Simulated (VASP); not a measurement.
```xyz
2
Lattice="2.8293 0.0000 0.0000 0.0000 2.7843 0.0000 0.0000 0.0000 3.9676" Properties=species:S:1:pos:R:3 pbc="T T T"
Ti     0.0000     0.0000     0.0000
Al     1.4832     1.3921     1.9838
```

The base run (VASP): PBE GGA, plane waves, VASP's PBE PAW potentials (set 64). Settings: 400 eV cut-off, 12×12×8 Γ-centred mesh, first-order Methfessel-Paxton smearing of 0.10 eV, potentials Ti_sv Al.

The base run took about 30 core-seconds. The timings are rough (shared machines, no repeats); factors under 2 mean little.

Pressures at a finite cut-off, here 400 eV, hold a Pulay part, which wasn't tested here.

```csv
setting,cost over the base run,electronic steps,pressure (GPa)
IVDW = 12,within a factor of 2,13,-0.99
IVDW = 11,within a factor of 2,13,-0.04
GGA = PS,within a factor of 2,13,0.98
GGA = RE,within a factor of 2,13,6.41
base run,reference,13,4.36
"AGGAC = 0.0, GGA = BO, LUSE_VDW = .TRUE., PARAM1 = 0.1833333333, PARAM2 = 0.22",within a factor of 2,13,3.68
"GGA removed, LMIXTAU = .TRUE., METAGGA = R2SCAN",(withheld),(withheld),(withheld)
```

Q: What belongs in the gaps?

A: 
- GGA removed, LMIXTAU = .TRUE., METAGGA = R2SCAN, cost over the base run: about 5 times
- GGA removed, LMIXTAU = .TRUE., METAGGA = R2SCAN, electronic steps: 17
- GGA removed, LMIXTAU = .TRUE., METAGGA = R2SCAN, pressure (GPa): 3.47

Left out are runs that failed, have no time on record or changed the cell.

The compound is TiAl in the L1_0 structure. The cell was not relaxed at this level, it is distorted from the ideal structure.
